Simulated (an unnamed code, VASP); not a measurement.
**Cross-check of CdSe between VASP and the unnamed code**

Aim: how closely do two programs agree when they are given the same cell, functional and k mesh? The cell is taken from a series of runs on this material, whose earlier steps may have relaxed, scaled, displaced or heated it; both programs get it as it stands.

Calculated with the unnamed code; plane waves, with VASP 6.6.1 beside it; HSE06.

**1. Set-up**

It takes space group P6_3mc (No. 186, hexagonal). The conventional cell has a = 4.345 Å, b = 4.345 Å, c = 6.957 Å, α = 90.00°, β = 90.00°, γ = 120.00°. Cd has 4 Se at 2.64 Å nearest. Nearest to Se lie 4 Cd at 2.64 Å. Farther neighbours and most contacts between anions are not listed.

**2. The unnamed code: single point, HSE06**

The unnamed code runs on its PAW soft_1 files.

A single point takes one fixed geometry, so differences don't come from the geometry; what else differs is listed under the comparison.

input.yaml

```yaml
crystal:
  lattice:
    - [4.34501596, 0.0, 0.0]
    - [-2.17250798, 3.7628942012, 0.0]
    - [0.0, 0.0, 6.9572066395]
  atoms:
    - { symbol: Cd, position: [0.3333333333, 0.6666666667, 0.0022331318] }
    - { symbol: Cd, position: [0.6666666667, 0.3333333333, 0.5022331318] }
    - { symbol: Se, position: [0.6666666667, 0.3333333333, 0.1223431682] }
    - { symbol: Se, position: [0.3333333333, 0.6666666667, 0.6223431682] }
kpoints:
  mp_grid: { grid: [5, 5, 3] }
scf:
  occupations: { method: fermi_dirac, width: 0.02 }
hamiltonian:
  xc: hse06
  pseudopotentials: { kind: paw, paw: { folder: soft_1 } }
basis:
  ecutwfc: 600
output:
  forces: true
  stress: true
  write_density: true
  write_potential: true
  elf: true
  volumetric_format: npy
```

The run is started by

```console
$ dft run input.yaml --threads 4 --pin off --max-ram 18432MiB --backend cpu --events-out ev --progress --plain --runs-dir out
```

Numbers of over 12 decimals in the logs are rounded to 6 here.

Output:

```text
Warning: output.stress: scf.convergence.dr2_threshold = 1e-7 eV (the SCF's general default) is looser than the 4e-10 eV advised for a printed stress (1e-10 eV for each atom of the cell: 4). What an SCF threshold leaves in a stress goes as its square root, and in the free energy as the threshold itself, and one threshold admits the most on a small cell: [figures from the program's tests cut] Set scf.convergence.dr2_threshold to 4e-10 eV or tighter. The threshold is an SCF's pass mark: one that does not reach it within its budget of iterations ends unconverged, or closes short of it on a stop that the run arms, and scf.convergence.dr2_threshold's page says what that costs each kind of run
Warning: output.stress: scf.exx.energy_threshold = 1e-6 eV is looser than the 4e-8 eV advised for a stress under a hybrid functional (1e-8 eV for each atom of the cell: 4). Every SCF of the exchange loop can meet its threshold on dr2 while the loop round them stops early: no threshold on dr2 bounds what that leaves in the stress. Set scf.exx.energy_threshold to 4e-8 eV or tighter. The threshold is the loop's pass mark: a loop that does not reach it within its budget of cycles ends unconverged, and scf.exx.energy_threshold's page has the law
Engine: dft, aarch64-unknown-linux-gnu
Pseudopotentials: kind: paw
Pseudopotential: Cd, paw, valence charge 20, recommended cutoff 420 eV (normal), soft_1/Cd.paw
Pseudopotential: Se, paw, valence charge 16, recommended cutoff 420 eV (normal), soft_1/Se.paw
Functional definition: HSE06
  parameter a = 0.25
  parameter omega = 0.11/bohr
  exchange = pbe_x - a*pbe_x_sr(omega) + a*exact_x_sr(omega)
  correlation = pbe_c
Crystal: 4 atoms, lattice volume = 113.749 Å³
Basis set: ecut = 600 eV, 3825 PW (Γ), exchange–correlation on 72×72×120 points (8 copies of the dense FFT grid, shifted against one another)
Bands: 44, of which v1, the nominal top of the filled ones, is band 36 counted from 1 (35 counted from 0)
Symmetry: 12 space group operations
Space group: P63mc (ITA 186), of the structure as read, at distance tolerance 4.8e-5 Å
k-points: 10 of 75 (time reversal used)
Non-local potential: Cd, projectors of the file, l = 0: 3, l = 1: 2, l = 2: 2, l = 3: 1
Non-local potential: Se, projectors of the file, l = 0: 2, l = 1: 2, l = 2: 3, l = 3: 1
PAW form: soft (Blöchl's): semilocal exchange-correlation on the pseudo side does not see the compensation charge
PAW frozen core: Cd, regenerated for the run's functional, and the local potential with it (the file was generated under x = pbe(κ = 0.804, μ = 0.219515), c = pbe(β = 0.066725))
PAW frozen core: Se, regenerated for the run's functional, and the local potential with it (the file was generated under x = pbe(κ = 0.804, μ = 0.219515), c = pbe(β = 0.066725))
PAW one-centre angular grid: Cd, 590 points (default); XC on 64 Gauss nodes
PAW one-centre angular grid: Se, 590 points (default); XC on 64 Gauss nodes
Initial density: superposition of atomic densities (chi_scale 0.1, normalization cell, long waves kept (reshape's long-wave potential 0.00 eV rms))
Initial wavefunctions: pseudopotential atomic-orbital guess
Functional: x = pbe(κ = 0.804, μ = 0.219515), c = pbe(β = 0.066725), warm-up for x = pbe(κ = 0.804, μ = 0.219515) + 0.25 (exact − pbe) at short range (hse, ω = 0.207870 Å⁻¹), c = pbe(β = 0.066725); HSE06 as pw.x's `hse` composes it (authors' and Libxc's form: `xc: wpbeh`)
SCF iter   1: F=—  HF=-27450.692565 eV  |F-HF|=—  |Δ(HF+E_count)|=         —  Δρ=5.08e-2  dr2=2.83e0  ethr=1.00e-1  ⟨swp⟩=7.1  Hψ=1267  notcnv=0
preconditioner: auto → none  [insulator: Δε(μ)=0.303 eV  Ē_g=12.837 eV  σ=0.020 eV  W_gap=1.00  n_scr=34 (ndim 8)  ℏωp=20.9 eV  f_vac=0.165  D(μ)=0.00/eV (n_scr^D=0)]
SCF iter   2: F=—  HF=-27449.841281 eV  |F-HF|=—  |Δ(HF+E_count)|=   8.51e-1  Δρ=2.10e-2  dr2=3.97e-1  ethr=3.93e-3  ⟨swp⟩=4.2  Hψ=1244  notcnv=0
SCF iter   3: F=—  HF=-27449.711067 eV  |F-HF|=—  |Δ(HF+E_count)|=   1.30e-1  Δρ=9.20e-3  dr2=5.34e-2  ethr=5.51e-4  ⟨swp⟩=3.0  Hψ=1120  notcnv=0
iter 4 solved again at ethr=5.77e-7 eV; its pass at ethr=7.41e-5 eV (dr2=4.16e-4 eV) is discarded
SCF iter   4: F=—  HF=-27449.702123 eV  |F-HF|=—  |Δ(HF+E_count)|=   8.94e-3  Δρ=9.10e-4  dr2=4.13e-4  ethr=5.77e-7  ⟨swp⟩=4.2  Hψ=2145  notcnv=0  defer=1
SCF iter   5: F=-27449.702548 eV  HF=-27449.702525 eV  |F-HF|=2.31e-5  |Δ(HF+E_count)|=   4.03e-4  Δρ=1.46e-4  dr2=8.35e-6  ethr=5.74e-7  ⟨swp⟩=3.0  Hψ=1051  notcnv=0
SCF 1 stopped early in 5 iterations: F = -27449.702548 eV  dr2 = 8.35e-6
  greatest PAW one-centre occupation: 1.000 electrons in one spin orbital (limit 2), on the Cd atom at site 1 (counted from 0), in its partial waves of l = 0
Initial density: handed on by an earlier stage of this run
Initial wavefunctions: those handed on with the density
Functional: x = pbe(κ = 0.804, μ = 0.219515) + 0.25 (exact − pbe) at short range (hse, ω = 0.207870 Å⁻¹), c = pbe(β = 0.066725); HSE06 as pw.x's `hse` composes it (authors' and Libxc's form: `xc: wpbeh`)
Exchange kernel: α = 0.2500, screened, ω = 0.2079 Å⁻¹, Wigner–Seitz truncation, v(0) = 1046.0175 eV·Å³, q-mesh 5×5×3, nearest image of the exchange supercell L = 20.87 Å, pair-density grid 24×24×36, without the augmentation charges, whose exchange is taken in its separable form by FFT convolution over the k-point mesh (sized by the pseudopotential files, 32×32×60 at the most), smooth part of the exact exchange by density-matrix convolution
Frozen-core exchange: fock
SCF iter   1: F=—  HF=-27460.434817 eV  |F-HF|=—  |Δ(HF+E_count)|=         —  Δρ=6.67e-3  dr2=3.77e-2  ethr=1.16e-7  ⟨swp⟩=8.3  Hψ=2296  notcnv=0
preconditioner: auto → none  [insulator: Δε(μ)=1.534 eV  Ē_g=14.036 eV  σ=0.020 eV  W_gap=1.00  n_scr=34 (ndim 8)  ℏωp=20.9 eV  f_vac=0.203  D(μ)=0.00/eV (n_scr^D=0)]
SCF iter   2: F=—  HF=-27460.416203 eV  |F-HF|=—  |Δ(HF+E_count)|=   1.86e-2  Δρ=2.09e-3  dr2=3.25e-3  ethr=1.16e-7  ⟨swp⟩=5.0  Hψ=1674  notcnv=0
SCF iter   3: F=—  HF=-27460.433568 eV  |F-HF|=—  |Δ(HF+E_count)|=   1.74e-2  Δρ=1.46e-3  dr2=1.29e-3  ethr=1.16e-7  ⟨swp⟩=4.1  Hψ=1606  notcnv=0
SCF iter   4: F=—  HF=-27460.433373 eV  |F-HF|=—  |Δ(HF+E_count)|=   1.95e-4  Δρ=4.57e-4  dr2=1.42e-4  ethr=1.16e-7  ⟨swp⟩=4.0  Hψ=1306  notcnv=0
SCF iter   5: F=—  HF=-27460.433388 eV  |F-HF|=—  |Δ(HF+E_count)|=   1.55e-5  Δρ=2.33e-5  dr2=4.84e-5  ethr=1.16e-7  ⟨swp⟩=3.0  Hψ=841  notcnv=0
SCF iter   6: F=—  HF=-27460.433723 eV  |F-HF|=—  |Δ(HF+E_count)|=   3.35e-4  Δρ=1.39e-4  dr2=2.51e-5  ethr=4.58e-10  ⟨swp⟩=5.0  Hψ=1760  notcnv=0
SCF iter   7: F=-27460.433714 eV  HF=-27460.433714 eV  |F-HF|=2.68e-8  |Δ(HF+E_count)|=   8.73e-6  Δρ=1.55e-5  dr2=1.42e-6  ethr=4.58e-10  ⟨swp⟩=4.0  Hψ=1405  notcnv=0
SCF 2 stopped early in 7 iterations: F = -27460.433714 eV  dr2 = 1.42e-6
  Residual-converged pass: ⟨swp⟩=2.1  Hψ=760  notcnv=0  max |occ|·‖R‖ = 6.1e-6 eV (tolerance 6.7e-6 eV)  dr2=1.42e-6  dr2_onsite=3.27e-7  max |Δocc| = 1.8e-24
  greatest PAW one-centre occupation: 1.002 electrons in one spin orbital (limit 2), on the Cd atom at site 1 (counted from 0), in its partial waves of l = 0
hybrid outer 1: dexx = +2.007e-2 eV, tail = 9.73e-5 eV
Exchange kernel: α = 0.2500, screened, ω = 0.2079 Å⁻¹, Wigner–Seitz truncation, v(0) = 1046.0175 eV·Å³, q-mesh 5×5×3, nearest image of the exchange supercell L = 20.87 Å, pair-density grid 24×24×36, without the augmentation charges, whose exchange is taken in its separable form by FFT convolution over the k-point mesh (sized by the pseudopotential files, 32×32×60 at the most), smooth part of the exact exchange by density-matrix convolution
Frozen-core exchange: fock
SCF iter   1: F=—  HF=-27460.434180 eV  |F-HF|=—  |Δ(HF+E_count)|=         —  Δρ=5.32e-5  dr2=8.96e-7  ethr=6.76e-7  ⟨swp⟩=4.8  Hψ=1012  notcnv=0
preconditioner: auto → none  [insulator: Δε(μ)=1.590 eV  Ē_g=13.976 eV  σ=0.020 eV  W_gap=1.00  n_scr=34 (ndim 8)  ℏωp=20.9 eV  f_vac=0.205  D(μ)=0.00/eV (n_scr^D=0)]
SCF iter   2: F=—  HF=-27460.434181 eV  |F-HF|=—  |Δ(HF+E_count)|=   5.69e-7  Δρ=1.31e-5  dr2=1.90e-7  ethr=1.10e-9  ⟨swp⟩=4.0  Hψ=1422  notcnv=0
SCF iter   3: F=—  HF=-27460.434181 eV  |F-HF|=—  |Δ(HF+E_count)|=   3.25e-8  Δρ=4.00e-6  dr2=1.03e-7  ethr=1.16e-10  ⟨swp⟩=3.1  Hψ=1113  notcnv=0
SCF iter   4: F=—  HF=-27460.434181 eV  |F-HF|=—  |Δ(HF+E_count)|=   5.44e-7  Δρ=2.25e-6  dr2=2.52e-9  ethr=1.49e-11  ⟨swp⟩=4.5  Hψ=1614  notcnv=0  defer=1
SCF iter   5: F=-27460.434181 eV  HF=-27460.434181 eV  |F-HF|=1.82e-10  |Δ(HF+E_count)|=   2.78e-9  Δρ=8.14e-7  dr2=3.19e-10  ethr=2.87e-12  ⟨swp⟩=4.2  Hψ=1158  notcnv=0  defer=1
SCF 3 converged in 5 iterations: F = -27460.434181 eV  dr2 = 3.19e-10
  Residual-converged pass: ⟨swp⟩=2.2  Hψ=782  notcnv=0  max |occ|·‖R‖ = 4.6e-7 eV (tolerance 6.3e-7 eV)  dr2=3.20e-10  dr2_onsite=4.33e-10  max |Δocc| = 4.0e-26
hybrid outer 2: dexx = +9.362e-7 eV, tail = 4.58e-8 eV, Δε = 3.88e-3 eV (about 1.14e-4 eV left of the loop's levels), ΔF = 1.64e-3 eV/Å (tail 6.89e-4)
hybrid SCF converged: 2 outer / 12 inner (+5 warm-up), last move |dexx| = 9.36e-7 eV, tail = 4.58e-8 eV
Stability not checked: this state was not tested for a lower state beside it, because the functional holds exact exchange (a hybrid, or Hartree-Fock), whose exchange loop this test does not read (fock_operator; see scf.lower_state_search)
Free energy (F): -27460.434182 eV
Frozen-core exchange: fock
Harris-Foulkes:  -27460.434182 eV  (|F-HF|=1.82e-10)
Internal energy: -27460.434182 eV  (E = F + TS)
E sigma→0 (E₀):  -27460.434182 eV
Fermi energy:    7.367813 eV
--- Per-component energies (eV) ---
  E_band       = -2012.115165
  E_kinetic    = 1103.856648
  E_local      = -13333.075749  (includes V_loc(G=0)·N_el)
  E_nonlocal   = -472.486627
  E_hartree    = 6487.289089
  E_xc         = -388.347294
  E_vxc        = -456.611524  (∫ρ·V_xc dr)
  E_exx        = -313.270718  (= α·E_x^exact, valence–valence)
  E_paw        = -12249.694321  (= ΣΔE_a)
  E_vpaw       = -1201.836257  (= ΣTr[D̂ρ^β])
  E_aug_tail   = -0.000142  (compensation charges beyond the density's cutoff)
  E_ewald      = -8291.359103
  E_core_change = -3.345964  (= ΣΔE_core)
  E_smearing   = -0.000000  (= −TS)
  E_closure    = -0.000000  (closes the sum)
  Σ components = -27460.434182   (vs F -27460.434182, Δ=-3.64e-12)
--- Forces (eV/Å), atoms counted from 1 ---
  atom   1  Cd    -0.00000000    -0.00000000     0.00127504
  atom   2  Cd     0.00000000     0.00000000     0.00127504
  atom   3  Se     0.00000000     0.00000000    -0.00130040
  atom   4  Se    -0.00000000    -0.00000000    -0.00130040
  max |Σ_I F_I| component: 5.07e-5 eV/Å
--- Stress (GPa, compression-positive) ---
        0.789210      -0.000000       0.000000
       -0.000000       0.789210      -0.000000
        0.000000       0.000000       1.564981
  P = ⅓ Tr σ = 1.0478 GPa (10.478 kbar)
--- Band table (eV; the first three rows and the last of 10) ---
  k-point 0: bands = [... 32 lower, 5.7117, 6.5429, 6.5429, 6.5683, 8.1584, 9.5934, 13.3826, 13.3826]
  k-point 1: bands = [... 32 lower, 5.9069, 5.9069, 6.3215, 6.3215, 9.4926, 9.7860, 13.2472, 13.5373]
  k-point 2: bands = [... 32 lower, 4.8577, 5.2618, 6.2423, 6.2638, 9.7271, 10.7656, 12.6967, 13.7257]
  k-point 9: bands = [... 32 lower, 3.9805, 4.6719, 4.9993, 5.4532, 11.0797, 11.7462, 12.8019, 12.9477]
  guard bands above this table: 4 of the run's 44 bands. The solve was not asked for them (output.publish_guard_bands: true or output.eigenvalues: true publishes all)
```

Together with a second run for the bands (not shown), it took 19 min on 4 threads of Arm Neoverse V1, shared host.

Reading the cycles: dr2 is the Hartree energy of the density residual (eV), the measure of convergence; HF is the Harris–Foulkes estimate of the energy, which meets the free energy F at convergence.

The run ends at a pressure of 1.05 GPa, with forces up to 0.0013 eV/Å.

(Part 1 of 2 ends here.)

[Lines on the potential files, build, host, timing and source positions are cut from VASP's logs without a mark.]

[Logs are printed without paths, hosts, clocks, repeated set-up lines and the standing remarks that a program may print on its own settings, such as how far it seeks lower states.]

[Hosts, paths, dates, database ids (printed as entryN), source tags and the programs' standing remarks are cut or masked in the printed files.]

[VASP runs that did not converge can be left out without a line of their own.]
